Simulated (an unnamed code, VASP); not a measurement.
# ZnSe in two plane-wave programs

Wanted: the spread between two codes on one cell, functional and k mesh. The structure shown is the end of the unnamed-code relaxation below.

Main program and level: unnamed code; plane waves, with VASP 6.6.1 beside it; PBEsol.

### Step 1. Starting point

Symmetry: F-43m, No. 216, cubic system. The conventional cell has a = 5.171 Å, b = 5.171 Å, c = 5.171 Å, α = 90.00°, β = 90.00°, γ = 90.00°. Nearest to Se lie 4 Zn at 2.24 Å. Nearest to Zn lie 4 Se at 2.24 Å. Farther neighbours and most contacts between anions are not listed.

### Step 2. The unnamed code: relaxation, PBEsol

The unnamed code runs on its PAW soft_1 files.

This run makes the geometry at which the two programs are then compared.

Input file input.yaml:

```yaml
crystal:
  lattice:
    - [0.0, 2.81664401, 2.81664401]
    - [2.81664401, 0.0, 2.81664401]
    - [2.81664401, 2.81664401, 0.0]
  atoms:
    - { symbol: Se, position: [0.75, 0.75, 0.75] }
    - { symbol: Zn, position: [0.0, 0.0, 0.0] }
kpoints:
  mp_grid: { grid: [9, 9, 9] }
scf:
  occupations: { method: fermi_dirac, width: 0.02 }
hamiltonian:
  xc: pbesol
  pseudopotentials: { kind: paw, paw: { folder: soft_1 }, xc_functional: pbe }
basis:
  ecutwfc: 600
output:
  forces: true
  stress: true
relax:
  f_tol: 0.005
  max_steps: 70
  cell: { stress_tol: 0.02, p_target: 30 }
```

The run is started by

```
$ dft run input.yaml --threads 4 --pin off --max-ram 10240MiB --backend cpu --events-out ev --progress --plain --runs-dir out
```

Numbers of over 12 decimals in the logs are rounded to 6 here.

Output:

```text
Engine: dft, x86_64-unknown-linux-gnu
Pseudopotentials: kind: paw
Pseudopotential: Se, paw, valence charge 16, recommended cutoff 420 eV (normal), soft_1/Se.paw
Pseudopotential: Zn, paw, valence charge 12, recommended cutoff 420 eV (normal), soft_1/Zn.paw
Functional definition: PBEsol
  exchange = pbesol_x
  correlation = pbesol_c
Crystal: 2 atoms, lattice volume = 44.692 Å³
Basis set: ecut = 600 eV, 1459 PW (Γ), exchange–correlation on 64×64×64 points (8 copies of the dense FFT grid, shifted against one another)
Bands: 18, of which v1, the nominal top of the filled ones, is band 14 counted from 1 (13 counted from 0)
Symmetry: 24 space group operations
Space group: F-43m (ITA 216), of the structure as read, at distance tolerance 3.5e-5 Å
k-points: 35 of 729 (time reversal used)
Non-local potential: Se, projectors of the file, l = 0: 2, l = 1: 2, l = 2: 3, l = 3: 1
Non-local potential: Zn, projectors of the file, l = 0: 2, l = 1: 2, l = 2: 3, l = 3: 1
PAW form: soft (Blöchl's): semilocal exchange-correlation on the pseudo side does not see the compensation charge
PAW frozen core: Se, regenerated for the run's functional, and the local potential with it (the file was generated under x = pbe(κ = 0.804, μ = 0.219515), c = pbe(β = 0.066725))
PAW frozen core: Zn, regenerated for the run's functional, and the local potential with it (the file was generated under x = pbe(κ = 0.804, μ = 0.219515), c = pbe(β = 0.066725))
PAW one-centre angular grid: Se, 590 points (default); XC on 64 Gauss nodes
PAW one-centre angular grid: Zn, 590 points (default); XC on 64 Gauss nodes
Initial density: superposition of atomic densities (chi_scale 0.1, normalization cell, long waves kept (reshape's long-wave potential 0.00 eV rms))
Initial wavefunctions: pseudopotential atomic-orbital guess
Functional: x = pbesol(κ = 0.804, μ = 0.123457), c = pbesol(β = 0.046)
SCF iter   1: F=—  HF=-8706.814976 eV  |F-HF|=—  |Δ(HF+E_count)|=         —  Δρ=6.10e-2  dr2=1.04e0  ethr=3.10e-3  ⟨swp⟩=6.1  Hψ=3447  notcnv=0
preconditioner: auto → none  [insulator: Δε(μ)=1.153 eV  Ē_g=12.785 eV  σ=0.020 eV  W_gap=1.00  n_scr=14 (ndim 8)  ℏωp=23.6 eV  f_vac=0.051  D(μ)=0.00/eV (n_scr^D=0)  ε∞_Penn≈4.4]
SCF iter   2: F=—  HF=-8706.557038 eV  |F-HF|=—  |Δ(HF+E_count)|=   2.58e-1  Δρ=2.46e-2  dr2=1.80e-1  ethr=3.10e-3  ⟨swp⟩=3.0  Hψ=1449  notcnv=0
SCF iter   3: F=—  HF=-8706.474753 eV  |F-HF|=—  |Δ(HF+E_count)|=   8.23e-2  Δρ=1.23e-2  dr2=3.45e-2  ethr=6.44e-4  ⟨swp⟩=2.0  Hψ=1331  notcnv=0
SCF iter   4: F=—  HF=-8706.467870 eV  |F-HF|=—  |Δ(HF+E_count)|=   6.88e-3  Δρ=3.07e-3  dr2=2.40e-3  ethr=1.23e-4  ⟨swp⟩=2.0  Hψ=1322  notcnv=0
SCF iter   5: F=—  HF=-8706.468393 eV  |F-HF|=—  |Δ(HF+E_count)|=   5.23e-4  Δρ=1.12e-3  dr2=4.01e-4  ethr=8.55e-6  ⟨swp⟩=2.0  Hψ=1093  notcnv=0
SCF iter   6: F=—  HF=-8706.468486 eV  |F-HF|=—  |Δ(HF+E_count)|=   9.34e-5  Δρ=1.11e-4  dr2=3.07e-6  ethr=1.43e-6  ⟨swp⟩=2.0  Hψ=1253  notcnv=0
SCF iter   7: F=—  HF=-8706.468486 eV  |F-HF|=—  |Δ(HF+E_count)|=   5.04e-7  Δρ=3.01e-5  dr2=4.08e-7  ethr=1.09e-8  ⟨swp⟩=2.0  Hψ=1120  notcnv=0
SCF iter   8: F=-8706.468485 eV  HF=-8706.468485 eV  |F-HF|=3.91e-8  |Δ(HF+E_count)|=   1.73e-7  Δρ=1.35e-5  dr2=4.35e-8  ethr=3.57e-10  ⟨swp⟩=5.0  Hψ=2417  notcnv=0
SCF 1 converged in 8 iterations: F = -8706.468485 eV  dr2 = 4.35e-8
  greatest PAW one-centre occupation: 1.000 electrons in one spin orbital (limit 2), on the Se atom at site 0 (counted from 0), in its partial waves of l = 2
relax step   1: F+E_penalty+E_count = -8706.46848539 eV  Δ(F+E_penalty+E_count) = +0.000e0 eV  max|allowed force component| = 1.272e-16 eV/Å  Δτ_max = 0.0000 Å  P = +0.009 GPa  Ω = 44.692 Å³  (8 SCF iters, dr2 threshold 1.00e-7 eV, accepted)
[...]
relax step   2: F+E_penalty+E_count = -8706.23581751 eV  Δ(F+E_penalty+E_count) = +2.327e-1 eV  max|allowed force component| = 9.194e-17 eV/Å  Δτ_max = 0.0000 Å  P = +13.761 GPa  Ω = 38.469 Å³  energy of the carried Pulay correction = +2.322e-4 eV  (6 SCF iters, dr2 threshold 2.00e-7 eV, accepted)
[...]
relax step   3: F+E_penalty+E_count = -8705.39706007 eV  Δ(F+E_penalty+E_count) = +8.388e-1 eV  max|allowed force component| = 5.667e-17 eV/Å  Δτ_max = 0.0000 Å  P = +38.983 GPa  Ω = 33.063 Å³  energy of the carried Pulay correction = +4.642e-4 eV  (6 SCF iters, dr2 threshold 2.00e-7 eV, accepted)
[...]
relax step   4: F+E_penalty+E_count = -8705.76315155 eV  Δ(F+E_penalty+E_count) = -3.661e-1 eV  max|allowed force component| = 6.476e-17 eV/Å  Δτ_max = 0.0000 Å  P = +28.790 GPa  Ω = 34.804 Å³  energy of the carried Pulay correction = +3.860e-4 eV  (6 SCF iters, dr2 threshold 2.00e-7 eV, accepted)
[...]
relax step   5: F+E_penalty+E_count = -8705.72118234 eV  Δ(F+E_penalty+E_count) = +4.197e-2 eV  max|allowed force component| = 6.476e-17 eV/Å  Δτ_max = 0.0000 Å  P = +29.995 GPa  Ω = 34.575 Å³  energy of the carried Pulay correction = +3.961e-4 eV  (4 SCF iters, dr2 threshold 2.00e-7 eV, accepted)
[...]
relax step   6: F+E_penalty+E_count = -8705.72077497 eV  Δ(F+E_penalty+E_count) = +4.074e-4 eV  max|allowed force component| = 4.626e-17 eV/Å  Δτ_max = 0.0000 Å  P = +29.994 GPa  Ω = 34.575 Å³  stress off target by 5.89e-3 GPa  SCF on the basis re-selected at this cell (its energy is not comparable with the rows above)  (6 SCF iters)
basis re-selected at this cell: Δ(F+E_penalty+E_count) = +4.074e-4 eV, ΔP = -0.001 GPa vs the last step (what re-selecting the basis moved, of the pressure what is left beyond the Pulay correction that the steps carried, after the strain that the cell walked since its last selection, with what the two solves' SCF thresholds leave and, on support functions, any second-order correction that the steps lacked; it is no measure of the basis error at this ecutwfc). The dense FFT grid was sized anew with the basis: this SCF ran on 30×30×30 points, the steps before it on 32×32×32, so part of this shift can come from that change (see relax.cell in the input reference). [rest of the remark cut]
SCF converged after 6 iterations
Free energy (F): -8705.720775 eV
Harris-Foulkes:  -8705.720775 eV  (|F-HF|=1.82e-12)
Internal energy: -8705.720775 eV  (E = F + TS)
E sigma→0 (E₀):  -8705.720775 eV
Fermi energy:    11.804586 eV
--- Per-component energies (eV) ---
  E_band       = -301.308230
  E_kinetic    = 268.245817
  E_local      = -4415.850756  (includes V_loc(G=0)·N_el)
  E_nonlocal   = 467.292262
  E_hartree    = 2067.098910
  E_xc         = -166.576796
  E_vxc        = -147.235924  (∫ρ·V_xc dr)
  E_paw        = -3945.725212  (= ΣΔE_a)
  E_vpaw       = -607.957473  (= ΣTr[D̂ρ^β])
  E_aug_tail   = 0.000007  (compensation charges beyond the density's cutoff)
  E_ewald      = -2982.010815
  E_core_change = 1.805808  (= ΣΔE_core)
  E_smearing   = -0.000000  (= −TS)
  E_closure    = -0.000000  (closes the sum)
  Σ components = -8705.720775   (vs F -8705.720775, Δ=0.00e0)
--- Forces (eV/Å), atoms counted from 1 ---
  atom   1  Se     0.00000000    -0.00000000    -0.00000000
  atom   2  Zn    -0.00000000     0.00000000     0.00000000
  max |Σ_I F_I| component: 7.40e-17 eV/Å
--- Stress (GPa, compression-positive) ---
       29.994111      -0.000000      -0.000000
       -0.000000      29.994111      -0.000000
       -0.000000      -0.000000      29.994111
  P = ⅓ Tr σ = 29.9941 GPa (299.941 kbar)
--- Relaxed structure (5 steps of the walk, 5 accepted, 1 SCFs on fresh bases) ---
  F+E_penalty+E_count = -8705.72077497 eV   max|allowed force component| = 4.626e-17 eV/Å   (the final SCF, on the basis selected at the relaxed cell)
  cell:  # Å, volume = 34.5755 Å³
    - [0, 2.585708, 2.585708]
    - [2.585708, 0, 2.585708]
    - [2.585708, 2.585708, 0]
  atoms:
    - { symbol: Se, position: [0.750000, 0.750000, 0.750000] }
    - { symbol: Zn, position: [0, 0, 0] }
```

Together with a second run for the bands (not shown), it took 7.3 s on 4 threads of AMD EPYC 7B13 (Zen 3), shared host.

The column dr2 measures how far the density is from self-consistency, as an energy; F and HF (Harris–Foulkes) agree once it is small.

### Step 3. VASP: single point, PBEsol

The same cell, functional, mesh and smearing now go to VASP, with its own data sets.

Lines of VASP's logs that name or quote its potential files are left out.

Input file INCAR:

```
SYSTEM = ZnSe
PREC = Accurate
ENCUT = 500
EDIFF = 1E-06
NELM = 120
ISMEAR = -1
SIGMA = 0.02
LREAL = .FALSE.
ALGO = Normal
GGA = PS
NBANDS = 15
LORBIT = 11
LWAVE = .FALSE.
LCHARG = .FALSE.
ISIF = 2
LASPH = .TRUE.
GGA_COMPAT = .FALSE.
EFERMI = MIDGAP
```

Input file POSCAR:

```
ZnSe
1.0
    0.0000000000      2.5857075352      2.5857075352
    2.5857075352      0.0000000000      2.5857075352
    2.5857075352      2.5857075352      0.0000000000
Se Zn
1 1
Direct
    0.7500000000      0.7500000000      0.7500000000
    0.0000000000      0.0000000000      0.0000000000
```

Input file KPOINTS:

```
Automatic mesh
0
Gamma
9 9 9
0 0 0
```

Potentials, in the order of the species: Se and Zn (PBE family, release 64).

The run is started by

```
$ mpirun -np 1 vasp_std
```

Output:

```text
[banner, memory and clock lines left out]
running    1 mpi-ranks, on    1 nodes
 distrk:  each k-point on    1 cores,    1 groups
 distr:  one band on    1 cores,    1 groups

 POSCAR found type information on POSCAR SeZn
 POSCAR found :  2 types and       2 ions
|                                                                             |
|               ----> ADVICE to this user running VASP <----                  |
|                                                                             |
|     You enforced a specific xc type in the INCAR file but a different       |
|     [... a line on the potential file left out ...]
|     I HOPE YOU KNOW WHAT YOU ARE DOING!                                     |
|                                                                             |

 LDA part: xc-table for (Slater+PW92), standard interpolation
 POSCAR, INCAR and KPOINTS ok, starting setup
 FFT: planning ... GRIDC
 FFT: planning ... GRID_SOFT
 FFT: planning ... GRID
 WAVECAR not read
 entering main loop
       N       E                     dE             d eps       ncg     rms          rms(c)
DAV:   1     0.866653868484E+02    0.86665E+02   -0.89291E+03  1058   0.146E+03
DAV:   2    -0.145318475590E+01   -0.88119E+02   -0.84032E+02  1190   0.267E+02
DAV:   3    -0.633875373116E+01   -0.48856E+01   -0.48693E+01  1281   0.629E+01
DAV:   4    -0.637303744428E+01   -0.34284E-01   -0.34280E-01  1232   0.562E+00
DAV:   5    -0.637317970081E+01   -0.14226E-03   -0.14226E-03  1323   0.343E-01    0.825E+00
DAV:   6    -0.603824443425E+01    0.33494E+00   -0.78292E-01  1303   0.352E+01    0.596E+00
DAV:   7    -0.600388934805E+01    0.34355E-01   -0.25226E-01  1267   0.611E+00    0.253E+00
DAV:   8    -0.599909998659E+01    0.47894E-02   -0.83731E-03  1547   0.167E+00    0.515E-01
DAV:   9    -0.599859356325E+01    0.50642E-03   -0.15878E-03  1281   0.479E-01    0.633E-02
DAV:  10    -0.599858066963E+01    0.12894E-04   -0.23200E-04  1440   0.207E-01    0.390E-02
DAV:  11    -0.599859195312E+01   -0.11283E-04   -0.17582E-05  1204   0.394E-02    0.978E-03
DAV:  12    -0.599859261024E+01   -0.65713E-06   -0.84089E-07  1015   0.922E-03
   1 F= -.59985926E+01 E0= -.59985926E+01  d E =0.000000E+00
```

Parts of OUTCAR (step 3):

```text
ion  position               nearest neighbor table
   1  0.750  0.750  0.750-   2 2.24   2 2.24   2 2.24   2 2.24
   2  0.000  0.000  0.000-   1 2.24   1 2.24   1 2.24   1 2.24

  LATTYP: Found a face centered cubic cell.
 ALAT       =     5.1714150704

 Subroutine GETGRP returns: Found 24 space group operations
 (whereof 24 operations were pure point group operations)

The static configuration has the point symmetry T_d .

 Found     35 irreducible k-points:

   k-points           NKPTS =     35   k-points in BZ     NKDIM =     35   number of bands    NBANDS=     15

   dimension x,y,z NGX =    28 NGY =   28 NGZ =   28
   dimension x,y,z NGXF=    56 NGYF=   56 NGZF=   56

   ENCUT  =  500.0 eV  36.75 Ry    6.06 a.u.   6.67  6.67  6.67*2*pi/ulx,y,z

   NELECT =      18.0000    total number of electrons

 k-points in reciprocal lattice and weights: Automatic mesh
   0.00000000  0.00000000  0.00000000       0.001
   0.11111111  0.00000000  0.00000000       0.011
   0.22222222  0.00000000  0.00000000       0.011
   0.33333333  0.00000000  0.00000000       0.011
   0.44444444  0.00000000  0.00000000       0.011
   0.11111111  0.11111111  0.00000000       0.008
   0.22222222  0.11111111  0.00000000       0.033
   0.33333333  0.11111111  0.00000000       0.033
   0.44444444  0.11111111  0.00000000       0.033
[...]
-0.33333333  0.44444444  0.11111111       0.033
  -0.33333333  0.44444444  0.22222222       0.033

 average (electrostatic) potential at core
       1 -53.9224       2 -35.1770

 E-fermi :   5.3465

 k-point     1 :       0.0000    0.0000    0.0000
  band No.  band energies     occupation
    ...
      5      -3.0543      2.00000
      6      -3.0543      2.00000
      7       4.2797      2.00000
      8       4.2797      2.00000
      9       4.2797      2.00000
     10       6.6529      0.00000
     11       9.7755      0.00000
     12       9.7755      0.00000
     13       9.7755      0.00000
     14      15.0580      0.00000
    ...

 k-point     2 :       0.1111    0.0000    0.0000
  band No.  band energies     occupation
    ...
      5      -3.0576      2.00000
      6      -3.0576      2.00000
      7       2.9433      2.00000
      8       4.0727      2.00000
      9       4.0727      2.00000
     10       7.4300      0.00000
     11       9.9519      0.00000
     12      10.0800      0.00000
     13      10.0800      0.00000
     14      15.2672      0.00000
    ...

 k-point     3 :       0.2222    0.0000    0.0000
  band No.  band energies     occupation
    ...
      5      -3.0588      2.00000
      6      -3.0588      2.00000
      7       0.8759      2.00000
      8       3.6237      2.00000
      9       3.6237      2.00000
     10       7.6127      0.00000
     11      10.5626      0.00000
     12      10.5626      0.00000
     13      11.2014      0.00000
     14      14.7995      0.00000
    ...

  Total        6.6057412      6.6057412      6.6057412      0.0000000     -0.0000000     -0.0000000
  in kB      306.1004283    306.1004283    306.1004283      0.0000000     -0.0000000     -0.0000000
  external PRESSURE =     306.1004283 kB  Pullay stress =       0.0000000 kB

  energy-cutoff  :      500.00
  volume of cell :       34.58
      direct lattice vectors                 reciprocal lattice vectors
     0.000000000  2.585707535  2.585707535    -0.193370671  0.193370671  0.193370671
     2.585707535  0.000000000  2.585707535     0.193370671 -0.193370671  0.193370671
     2.585707535  2.585707535  0.000000000     0.193370671  0.193370671 -0.193370671

 POSITION                                       TOTAL-FORCE (eV/Angst)
 -----------------------------------------------------------------------------------
      3.87856      3.87856      3.87856        -0.000000     -0.000000     -0.000000
      0.00000      0.00000      0.00000         0.000000      0.000000      0.000000
 -----------------------------------------------------------------------------------
    total drift:                               -0.000001     -0.000001     -0.000001

  FREE ENERGIE OF THE ION-ELECTRON SYSTEM (eV)
  ---------------------------------------------------
  free  energy   TOTEN  =        -5.9985926102 eV

  energy  without entropy=       -5.9985926102  energy(sigma->0) =       -5.99859261

 total charge
# of ion       s       p       d       tot
------------------------------------------
    1        1.433   2.598   0.068   4.099
    2        0.625   0.724   9.828  11.177
--------------------------------------------------
tot          2.059   3.322   9.896  15.276

[... 3 further parts left out ...]
```

The run ends at a pressure of 30.61 GPa.

### Step 4. Differences

Known differences besides the potentials themselves: the data sets hold 28 valence electrons in the unnamed code (on its PAW soft_1 files) and 18 in VASP; the cutoff is 600 eV in the unnamed code and 500 eV in VASP; the unnamed code makes its cores anew for this functional, VASP keeps those of its PBE data sets; the unnamed code's pressure holds a Pulay correction, VASP's none. Total energies have different zeros and are not compared.

Compared:

| quantity | unnamed code | VASP | difference |
| --- | --- | --- | --- |
| pressure (GPa) | 29.99 | 30.61 | -0.62 |
| gap on the k mesh (eV) | 2.147 | 2.134 | +0.013 |

A gap on the mesh is an upper bound, since the band edges may lie between its points.

### Step 5. What came out

```yaml
difference_in_gap_on_the_k_mesh_single_point_pbesol: 0.013 eV
difference_in_pressure_single_point_pbesol: -0.62 GPa
```

**Reading.** The difference in pressure is -0.62 GPa (single point, PBEsol), within the 1 GPa picked in this series as the mark of a large difference. The data sets hold unlike numbers of valence electrons (28 in the unnamed code and 18 in VASP), so part of the differences may come from the potentials. Such differences can come from data sets, numerical settings and the points named under the comparisons, not from the functional's error against experiment.

[Lines on the potential files, build, host, timing and source positions are cut from VASP's logs without a mark.]

[Logs are printed without paths, hosts, clocks, repeated set-up lines and the standing remarks that a program may print on its own settings, such as how far it seeks lower states.]

[Hosts, paths, dates, database ids (printed as entryN), source tags and the programs' standing remarks are cut or masked in the printed files.]

[VASP runs that did not converge can be left out without a line of their own.]
